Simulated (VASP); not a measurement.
VASP runs on LaAlNi4 (space group P1) share one base input (PBEsol GGA, plane waves, VASP's PBE PAW potentials (set 64)) and change the settings named in each case.

POSCAR:
```
LaAlNi4
1.0
  2.5752650000  -4.2243850000   0.0000000000
  2.5752650000   4.2243850000   0.0000000000
  0.0000000000   0.0000000000   4.0264300000
La Al Ni
1 1 4
Cartesian
  2.5791356233   0.0069660109  -0.0173257283
  0.0051170516  -0.0126435843   2.0527625955
  2.6080841772   2.8266373887   0.0200475950
  2.5656824389  -2.7644586659  -0.0169915346
  1.2945187586   2.0949908043   2.0150067614
  1.2485245257  -2.1514877293   1.9861412847
```

**INCAR**
```
! general
SYSTEM =LaAlNi4
PREC   =Accurate
ENCUT  =300   ! plane-wave cut-off (eV)
LREAL  =F
LASPH  =T

! electronic loop
EDIFF  =1E-6
NELM   =100
ALGO   =Normal   ! blocked Davidson
LMAXMIX=6   ! l cut-off of mixed one-centre charges

! smearing
ISMEAR =0
SIGMA  =0.2   ! width (eV)

! functional
GGA    =PS

! ions
ISIF   =2   ! forces and stress, cell fixed

! output
LWAVE  =F
LCHARG =F
```

File KPOINTS:
```
Regular mesh
0
Gamma
 4 4 4
0 0 0
```

POTCAR, in this order: La Al Ni (PBE.64 set). Program: vasp_std.

```csv
change,E(σ→0) (eV/atom),pressure (GPa),largest force (eV/Å),−TS (eV)
base run,-6.1197,-2.25,0.419,-0.0696
"GGA removed, POTCAR La Al Ni (LDA.64 set)",-6.4779,…,…,…
"GGA_COMPAT = .FALSE., LNONCOLLINEAR = .TRUE., LSORBIT = .TRUE., MAGMOM = 0.0 0.0 0.0 0.0 0.0 0.0 0.0 0.0 0.0 0.0 0.0 0.0 0.0 0.0 0.0 0.0 0.0 0.0, program vasp_ncl",-6.1764,…,0.419,…
KPOINTS 2×2×2 Γ-centred mesh,-6.0909,-2.88,0.425,-0.1415
```

Problem. What belongs in the gaps?

Solution. 
- GGA removed, POTCAR La Al Ni (LDA.64 set), pressure (GPa): -6.68
- GGA removed, POTCAR La Al Ni (LDA.64 set), largest force (eV/Å): 0.398
- GGA removed, POTCAR La Al Ni (LDA.64 set), −TS (eV): -0.0680
- GGA_COMPAT = .FALSE., LNONCOLLINEAR = .TRUE., LSORBIT = .TRUE., MAGMOM = 0.0 0.0 0.0 0.0 0.0 0.0 0.0 0.0 0.0 0.0 0.0 0.0 0.0 0.0 0.0 0.0 0.0 0.0, program vasp_ncl, pressure (GPa): -2.23
- GGA_COMPAT = .FALSE., LNONCOLLINEAR = .TRUE., LSORBIT = .TRUE., MAGMOM = 0.0 0.0 0.0 0.0 0.0 0.0 0.0 0.0 0.0 0.0 0.0 0.0 0.0 0.0 0.0 0.0 0.0 0.0, program vasp_ncl, −TS (eV): -0.0695

Energies of different potentials or functionals have different zeros.  At 300 eV the pressure can carry a Pulay error.

Left out are runs that ran out of time, are held back, or changed the cell or the kind of run, fixed moments of cells without a moment, rows past the twelfth, gaps on odd meshes, pressures of charged cells and columns that move by less than the noise.

The structure comes from a computed database's LaAlNi4 entry; how it stands against other phases isn't given here. The cell was not relaxed at this level, its atoms were moved at random.
